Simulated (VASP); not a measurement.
Here is the system:

```xyz
8
Lattice="3.4219 0.0000 0.0000 0.0000 3.4219 0.0000 0.0000 0.0000 24.7699" Properties=species:S:1:pos:R:3 pbc="T T T"
O      3.4219     1.7109     8.8049
O      3.4219     1.7109    13.6090
O      1.7109     0.0000    11.1609
O      1.7109     0.0000    15.9650
Ca     1.7109     0.0000     8.7850
Ca     0.0000     1.7109    11.1711
Ca     1.7109     0.0000    13.5988
Ca     0.0000     1.7109    15.9849
```

Computed with PBE GGA, VASP's PBE PAW potentials (set 64) (plane waves; VASP 6.6.1). Settings: PREC = Normal, 450 eV cut-off, 6×6×1 Γ-centred mesh, Gaussian smearing of 0.050 eV, potentials O Ca_sv.

Task: Estimate the energy per atom (σ→0), band gap (on the k-mesh) with the smallest direct gap where there is one.

Result: 
```json
{
 "band gap (on the k-mesh)": "2.88 eV",
 "smallest direct gap (on the k-mesh)": "2.88 eV",
 "energy per atom (σ→0)": "-6.288 eV/atom"
}
```

The cell is a thin slab with vacuum, built from CaO (rock salt): (100) face.
